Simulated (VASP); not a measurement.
Method: PBE GGA, VASP's PBE PAW potentials (set 64) (plane waves; VASP).

VASP input:

**INCAR**
```
LREAL  =  .FALSE.   # projection in real space or not
GGA  =  PE   # PBE
ALGO  =  Normal   # blocked Davidson
PREC  =  Accurate
SYSTEM  =  SnTe
NELM  =  100
LWAVE  =  .FALSE.
ISIF  =  2
LASPH  =  .TRUE.   # aspherical one-centre terms
LCHARG  =  .FALSE.
ISMEAR  =  0
ENCUT  =  300
EDIFF  =  1E-6
SIGMA  =  0.2   # width (eV)
LMAXMIX  =  4   # l cut-off of mixed one-centre charges
```

### POSCAR
```
SnTe
1
    0.0000000000     3.1370720000     3.1370720000
    3.1370720000     0.0000000000     3.1370720000
    3.1370720000     3.1370720000     0.0000000000
Sn Te
1 1
Direct
  0.0000000000   0.0000000000   0.0000000000
  0.5000000000   0.5000000000   0.5000000000
```

**KPOINTS**
```
Automatic mesh
0
Gamma
5 5 5
0 0 0
```

POTCAR, in this order: Sn_d Te (PBE.64 set). Program: vasp_std.

Output

### OSZICAR
```
       N       E                     dE             d eps       ncg     rms          rms(c)
DAV:   1     0.100286354447E+03    0.10029E+03   -0.73523E+03   280   0.114E+03
DAV:   2    -0.291930392785E+00   -0.10058E+03   -0.98266E+02   310   0.300E+02
DAV:   3    -0.742226821229E+01   -0.71303E+01   -0.71173E+01   376   0.813E+01
DAV:   4    -0.757628384171E+01   -0.15402E+00   -0.15400E+00   334   0.127E+01
DAV:   5    -0.758028869165E+01   -0.40048E-02   -0.40048E-02   412   0.171E+00    0.524E+00
DAV:   6    -0.753234755613E+01    0.47941E-01   -0.11663E-01   386   0.253E+00    0.328E+00
DAV:   7    -0.753311212528E+01   -0.76457E-03   -0.49168E-02   330   0.121E+00    0.727E-01
DAV:   8    -0.753294290664E+01    0.16922E-03   -0.72012E-03   346   0.764E-01    0.183E-01
DAV:   9    -0.753306829894E+01   -0.12539E-03   -0.46665E-04   334   0.244E-01    0.423E-02
DAV:  10    -0.753306460799E+01    0.36909E-05   -0.58603E-05   366   0.790E-02    0.191E-02
DAV:  11    -0.753306684315E+01   -0.22352E-05   -0.26096E-05   292   0.505E-02    0.155E-02
DAV:  12    -0.753306662466E+01    0.21849E-06   -0.24074E-06   260   0.158E-02
   1 F= -.75330666E+01 E0= -.75329334E+01  d E =-.266525E-03
```

**OUTCAR**
```
------------------------ aborting loop because EDIFF is reached ----------------------------------------
  FORCE on cell =-STRESS in cart. coord.  units (eV):
  Direction    XX          YY          ZZ          XY          YZ          ZX
  --------------------------------------------------------------------------------------
  Total        1.0265994      1.0265994      1.0265994     -0.0000000      0.0000000      0.0000000
  in kB       26.6383987     26.6383987     26.6383987     -0.0000000      0.0000000      0.0000000
  external PRESSURE =      26.6383987 kB  Pullay stress =       0.0000000 kB
  volume of cell :       61.75
      direct lattice vectors                 reciprocal lattice vectors
     0.000000000  3.137072000  3.137072000    -0.159384292  0.159384292  0.159384292
     3.137072000  0.000000000  3.137072000     0.159384292 -0.159384292  0.159384292
     3.137072000  3.137072000  0.000000000     0.159384292  0.159384292 -0.159384292
 POSITION                                       TOTAL-FORCE (eV/Angst)
 -----------------------------------------------------------------------------------
      0.00000      0.00000      0.00000         0.000000      0.000000      0.000000
      3.13707      3.13707      3.13707        -0.000000     -0.000000     -0.000000
 -----------------------------------------------------------------------------------
    total drift:                               -0.000000      0.000000      0.000000
  FREE ENERGIE OF THE ION-ELECTRON SYSTEM (eV)
  ---------------------------------------------------
  free  energy   TOTEN  =        -7.5330666247 eV

  energy  without entropy=       -7.5328000994  energy(sigma->0) =       -7.53293336
```
(Selected blocks of OUTCAR.)

File OUTCAR:
```
 val. band max:        6.7914147151   @ k =  -0.2000   0.2000   0.0000

 cond. band min:       7.6901503605   @ k =   0.4000   0.0000   0.0000


 Fermi energy:         7.2307379281

 k-point     1 :       0.0000    0.0000    0.0000
  band No.  band energies     occupation
      1     -14.7719      2.00000
      2     -14.7719      2.00000
      3     -14.7649      2.00000
      4     -14.7649      2.00000
      5     -14.7649      2.00000
      6      -5.7875      2.00000
      7       2.4893      2.00000
      8       4.9359      2.00000
      9       4.9359      2.00000
     10       4.9359      2.00000
     11      10.4955      0.00000
     12      10.4955      0.00000
     13      10.4955      0.00000
     14      11.8461      0.00000

 k-point     2 :       0.2000    0.0000    0.0000
  band No.  band energies     occupation
      1     -14.7737      2.00000
      2     -14.7737      2.00000
      3     -14.7643      2.00000
      4     -14.7624      2.00000
      5     -14.7624      2.00000
      6      -5.4514      2.00000
      7       0.9572      2.00000
      8       5.0006      2.00000
      9       5.0006      2.00000
     10       5.9208      2.00000
     11       9.1207      0.00000
     12       9.1207      0.00000
     13       9.1921      0.00000
     14      11.9540      0.00000

 k-point     3 :       0.4000    0.0000    0.0000
  band No.  band energies     occupation
      1     -14.7774      2.00000
      2     -14.7774      2.00000
      3     -14.7634      2.00000
      4     -14.7583      2.00000
      5     -14.7583      2.00000
      6      -4.6706      2.00000
      7      -0.9425      2.00000
      8       5.2151      2.00000
      9       5.2151      2.00000
     10       6.7780      1.99863
     11       7.6902      0.00116
     12       7.6902      0.00116
     13       7.7103      0.00070
     14      13.8078      0.00000

 k-point     4 :       0.2000    0.2000    0.0000
  band No.  band energies     occupation
...
```

At this cut-off the stress carries a Pulay error, which pulls relaxed volumes low. Unless said otherwise, spin-orbit coupling is left out, though it shifts the bands of the heavy elements here.

The structure comes from a computed database's SnTe entry; how it stands against other phases isn't given here. The cell was not relaxed at this level and is compressed, as the positive pressure shows. The band edges printed are those on the 5 × 5 × 5 mesh, which misses the L point, where rocksalt SnTe has its smallest gap. The gap read from them is therefore far too wide.
